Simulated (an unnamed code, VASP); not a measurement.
## Cross-check of Y2CO2 between VASP and the unnamed code

One calculation is typed for both programs; each brings its own data sets. How far apart do they land? The cell is taken from a series of runs on this material, whose earlier steps may have relaxed, scaled, displaced or heated it; both programs get it as it stands.

Method: plane waves, with VASP 6.6.1 beside it; PBEsol, in the unnamed code.

## (1) The starting structure

The cell holds 5 atoms: 1 C, 2 Y and 2 O. Cell: a = 3.492 Å, b = 3.492 Å, c = 33.706 Å, α = 90.0°, β = 90.0°, γ = 120.0°. Vacuum lies along c.

## (2) the unnamed code: zone-centre phonons, PBEsol

The unnamed code runs on its PAW soft_1 files.

Second derivatives magnify differences that forces hide, and they need a tight electronic threshold.

input.yaml

```yaml
crystal:
  lattice:
    - [3.4919716954, 0.0, 0.0]
    - [-1.7459858477, 3.0241361975, 0.0]
    - [0.0, 0.0, 33.7057879802]
  atoms:
    - { symbol: C, position: [0.0, 0.0, 0.2966849494] }
    - { symbol: "Y", position: [0.3333333333, 0.6666666667, 0.3485361879] }
    - { symbol: "Y", position: [0.6666666667, 0.3333333333, 0.2448337109] }
    - { symbol: O, position: [0.6666666667, 0.3333333333, 0.3706391467] }
    - { symbol: O, position: [0.3333333333, 0.6666666667, 0.2227307521] }
  periodic: [true, true, false]
kpoints:
  mp_grid: { grid: [12, 12, 1] }
hamiltonian:
  xc: pbesol
  pseudopotentials: { kind: paw, paw: { folder: soft_1 }, xc_functional: pbe }
scf:
  occupations: { method: methfessel_paxton, width: 0.2 }
output:
  eigenvalues: true
phonons:
  method: dfpt
```

Run with:

```bash
dft run input.yaml --threads 4 --pin off --max-ram 16384MiB --backend cpu --events-out ev --progress --plain --runs-dir out
```

Numbers of over 12 decimals in the logs are rounded to 6 here.

What it wrote:

```text
Warning: crystal.symmetry: narrowed to the stabiliser of the run's FFT grids — unitary ops 12 → 6. A phonons.method: dfpt run fills in the rows of the dynamical matrix that it does not solve by its symmetry operations, which is exact only for operations that map its FFT grids onto themselves: filled in by any other, the frequencies could depend on the order in which like atoms are typed, or, by more than the grids' own error, on where the crystal sits among the grids' points. Excluded: 6 operations. The run can therefore solve more perturbations, solve them on more k-points, or both, and cost more. [rest of the remark cut]
Engine: dft, aarch64-unknown-linux-gnu
Pseudopotentials: kind: paw
Pseudopotential: C, paw, valence charge 4, recommended cutoff 420 eV (normal), soft_1/C.paw
Pseudopotential: Y, paw, valence charge 11, recommended cutoff 420 eV (normal), soft_1/Y.paw
Pseudopotential: O, paw, valence charge 6, recommended cutoff 420 eV (normal), soft_1/O.paw
Functional definition: PBEsol
  exchange = pbesol_x
  correlation = pbesol_c
Crystal: 5 atoms, lattice volume = 355.940 Å³
Basis set: ecut = 420 eV, 6923 PW (Γ), exchange–correlation on 48×48×480 points (8 copies of the dense FFT grid, shifted against one another)
Bands: 24, of which v1, the nominal top of the filled ones, is band 19 counted from 1 (18 counted from 0)
Symmetry: 12 space group operations
k-points: 43 of 144 (irreducible under 2 space group operations, time reversal used)
Non-local potential: C, projectors of the file, l = 0: 2, l = 1: 2, l = 2: 1
Non-local potential: Y, projectors of the file, l = 0: 3, l = 1: 2, l = 2: 2, l = 3: 1
Non-local potential: O, projectors of the file, l = 0: 2, l = 1: 2, l = 2: 1
PAW form: soft (Blöchl's): semilocal exchange-correlation on the pseudo side does not see the compensation charge
PAW frozen core: C, regenerated for the run's functional, and the local potential with it (the file was generated under x = pbe(κ = 0.804, μ = 0.219515), c = pbe(β = 0.066725))
PAW frozen core: Y, regenerated for the run's functional, and the local potential with it (the file was generated under x = pbe(κ = 0.804, μ = 0.219515), c = pbe(β = 0.066725))
PAW frozen core: O, regenerated for the run's functional, and the local potential with it (the file was generated under x = pbe(κ = 0.804, μ = 0.219515), c = pbe(β = 0.066725))
PAW one-centre angular grid: C, 110 points (default); XC on 64 Gauss nodes
PAW one-centre angular grid: Y, 590 points (default); XC on 64 Gauss nodes
PAW one-centre angular grid: O, 110 points (default); XC on 64 Gauss nodes
Initial density: superposition of atomic densities (neutral atoms: chi_scale 0, normalization atom)
Initial wavefunctions: pseudopotential atomic-orbital guess
Functional: x = pbesol(κ = 0.804, μ = 0.123457), c = pbesol(β = 0.046)
SCF iter   1: F=—  HF=-8967.102135 eV  |F-HF|=—  |Δ(HF+E_count)|=         —  Δρ=6.72e-2  dr2=1.89e1  ethr=3.10e-3  ⟨swp⟩=9.8  Hψ=7196  notcnv=0
preconditioner: auto → LDOS  [metal: Δε(μ)=0.041 eV  Ē_g=15.872 eV  σ=0.200 eV  W_gap=0.17  n_scr=20 (ndim 8)  ℏωp=11.5 eV  f_vac=0.726  D(μ)=1.45/eV (n_scr^D=8)  β→1.0]
SCF iter   2: F=—  HF=-8985.740034 eV  |F-HF|=—  |Δ(HF+E_count)|=    1.86e1  S|Δr|=    0.00e0  Δρ=1.89e-1  dr2=1.66e2  ethr=3.10e-3  ⟨swp⟩=7.6  Hψ=4100  notcnv=0  defer=33  recentre
SCF iter   3: F=—  HF=-8962.460334 eV  |F-HF|=—  |Δ(HF+E_count)|=    2.33e1  S|Δr|=    0.00e0  Δρ=1.64e-2  dr2=1.58e0  ethr=3.10e-3  ⟨swp⟩=6.4  Hψ=4271  notcnv=0
SCF iter   4: F=—  HF=-8962.102292 eV  |F-HF|=—  |Δ(HF+E_count)|=   3.58e-1  S|Δr|=    0.00e0  Δρ=3.56e-3  dr2=1.61e-1  ethr=3.10e-3  ⟨swp⟩=3.0  Hψ=2063  notcnv=0  defer=4
SCF iter   5: F=—  HF=-8962.097785 eV  |F-HF|=—  |Δ(HF+E_count)|=   4.51e-3  S|Δr|=    0.00e0  Δρ=3.10e-3  dr2=8.33e-2  ethr=4.24e-4  ⟨swp⟩=2.7  Hψ=1799  notcnv=0  defer=4
SCF iter   6: F=—  HF=-8962.089378 eV  |F-HF|=—  |Δ(HF+E_count)|=   8.41e-3  S|Δr|=    0.00e0  Δρ=1.81e-3  dr2=3.79e-2  ethr=2.19e-4  ⟨swp⟩=1.5  Hψ=1115  notcnv=0  defer=4
SCF iter   7: F=—  HF=-8962.084566 eV  |F-HF|=—  |Δ(HF+E_count)|=   4.81e-3  S|Δr|=    0.00e0  Δρ=6.78e-4  dr2=5.74e-3  ethr=9.98e-5  ⟨swp⟩=2.1  Hψ=1489  notcnv=0  defer=4
SCF iter   8: F=—  HF=-8962.083740 eV  |F-HF|=—  |Δ(HF+E_count)|=   8.27e-4  S|Δr|=    0.00e0  Δρ=3.32e-4  dr2=5.17e-4  ethr=1.51e-5  ⟨swp⟩=2.6  Hψ=1915  notcnv=0  defer=4
SCF iter   9: F=—  HF=-8962.083693 eV  |F-HF|=—  |Δ(HF+E_count)|=   4.71e-5  S|Δr|=    0.00e0  Δρ=9.27e-5  dr2=7.68e-5  ethr=1.36e-6  ⟨swp⟩=3.0  Hψ=1990  notcnv=0  defer=4
SCF iter  10: F=—  HF=-8962.083687 eV  |F-HF|=—  |Δ(HF+E_count)|=   6.11e-6  S|Δr|=    0.00e0  Δρ=8.83e-6  dr2=2.47e-7  ethr=2.02e-7  ⟨swp⟩=3.1  Hψ=1813  notcnv=0  defer=4
SCF iter  11: F=—  HF=-8962.083680 eV  |F-HF|=—  |Δ(HF+E_count)|=   6.61e-6  S|Δr|=    0.00e0  Δρ=2.17e-6  dr2=1.08e-8  ethr=6.50e-10  ⟨swp⟩=3.7  Hψ=2697  notcnv=0  defer=4
SCF iter  12: F=—  HF=-8962.083680 eV  |F-HF|=—  |Δ(HF+E_count)|=   5.58e-8  S|Δr|=    0.00e0  Δρ=4.36e-7  dr2=5.71e-10  ethr=2.84e-11  ⟨swp⟩=3.4  Hψ=2334  notcnv=0  defer=4
SCF iter  13: F=—  HF=-8962.083680 eV  |F-HF|=—  |Δ(HF+E_count)|=   6.96e-9  S|Δr|=    0.00e0  Δρ=1.05e-7  dr2=3.30e-11  ethr=1.50e-12  ⟨swp⟩=3.4  Hψ=2333  notcnv=0  defer=4
SCF iter  14: F=-8962.083680 eV  HF=-8962.083680 eV  |F-HF|=1.82e-11  |Δ(HF+E_count)|=  3.24e-10  S|Δr|=    0.00e0  Δρ=2.98e-8  dr2=1.91e-12  ethr=1.00e-12  ⟨swp⟩=20.2  Hψ=10426  notcnv=0
SCF 1 converged in 14 iterations: F = -8962.083680 eV  dr2 = 1.91e-12
  greatest PAW one-centre occupation: 0.993 electrons in one spin orbital (limit 2), on the Y atom at site 2 (counted from 0), in its partial waves of l = 0
DFPT response loops at Γ: preconditioner auto → none (partly filled bands, converged f_vac=0.757); β = 0.50; Broyden in place of MSR1
SCF converged after 14 iterations
Stability not checked: this state was not tested for a lower state beside it, because cold or Methfessel-Paxton smearing, or corrected tetrahedra, fill the levels in a way that the test cannot read (fill_not_monotonic; see scf.lower_state_search)
Free energy (F): -8962.083680 eV
Harris-Foulkes:  -8962.083680 eV  (|F-HF|=1.82e-11)
Internal energy: -8962.078210 eV  (E = F + TS)
E sigma→0 (E₀):  -8962.082313 eV
Entropy (-TS):   -0.005470 eV (-1.094 meV/atom)
Fermi energy:    -5.789698 eV
--- Per-component energies (eV) ---
  E_band       = -742.608812
  E_kinetic    = 1052.200711
  E_local      = -77921.840404  (includes V_loc(G=0)·N_el)
  E_nonlocal   = 184.886610
  E_hartree    = 38381.459098
  E_xc         = -543.431984
  E_vxc        = -650.072411  (∫ρ·V_xc dr)
  E_paw        = -5935.614149  (= ΣΔE_a)
  E_vpaw       = -170.703112  (= ΣTr[D̂ρ^β])
  E_aug_tail   = 0.001589  (compensation charges beyond the density's cutoff)
  E_ewald      = 35819.871095
  E_core_change = 0.389223  (= ΣΔE_core)
  E_smearing   = -0.005470  (= −TS)
  E_closure    = -0.000000  (closes the sum)
  Σ components = -8962.083680   (vs F -8962.083680, Δ=0.00e0)
--- Band table (eV; the first three rows and the last of 43) ---
  k-point 0: bands = [... 15 lower, -8.8249, -8.3261, -6.1012, -4.5944, -4.5944, -1.4208 (-1.4208°), -1.1046 (-1.1046°), -0.8096, ... 1 higher]
  k-point 1: bands = [... 15 lower, -8.6319, -8.2884, -5.9838, -4.9484, -4.7039, -1.4073 (-1.4073°), -1.0060 (-1.0060°), -0.7831, ... 1 higher]
  k-point 2: bands = [... 15 lower, -8.4458, -8.1778, -5.7844, -5.7072, -4.9549, -1.5335 (-1.5335°), -0.8247, -0.6534, ... 1 higher]
  k-point 42: bands = [... 15 lower, -7.9050, -7.8557, -6.7434, -6.3086, -6.0473, -1.5505, -0.8875, -0.1857, ... 1 higher]
  ° read free of the cell's end (the report's vacuum.weakly_bound_levels)
--- Phonons (Γ-DFPT): 10 representative perturbations + reference, on 43 of 144 k-points (Σ response iterations 57) ---
  ASR residual: 5.526e-5 → 0.000e0 eV/Å²; symmetrization residual: 3.767e-6 eV/Å²
  The last average, over the group as it would stand without the narrowing to the FFT grids, took up to 6.542e-7 eV/Å² of the zone centre's force constants
  ASR residual per site (eV/Å²): 5.53e-5 3.02e-5 3.02e-5 1.65e-5 1.62e-5
  Γ frequencies (cm⁻¹): 0.00 0.00 0.00 65.10 65.10 105.32 279.84 279.84 400.93 419.79 429.85 429.85 437.55 443.65 443.65
  non-analytic LO–TO correction: not included (Born effective charges unavailable; polar crystals: no LO–TO splitting at Γ)
```

The job ended after 1.9 min (4 threads of Arm Neoverse V2, shared host; peak memory 1.7 GiB).

In the SCF lines HF is the Harris–Foulkes energy and dr2 the Hartree energy of the density residual, in eV; the loop may stop once dr2 is under the threshold and the program's other checks hold. Hψ counts applications of the Hamiltonian.

(Part 1 of 3 ends here.)

[Lines on the potential files, build, host, timing and source positions are cut from VASP's logs without a mark.]

[Logs are printed without paths, hosts, clocks, repeated set-up lines and the standing remarks that a program may print on its own settings, such as how far it seeks lower states.]

[Hosts, paths, dates, database ids (printed as entryN), source tags and the programs' standing remarks are cut or masked in the printed files.]

[VASP runs that did not converge can be left out without a line of their own.]
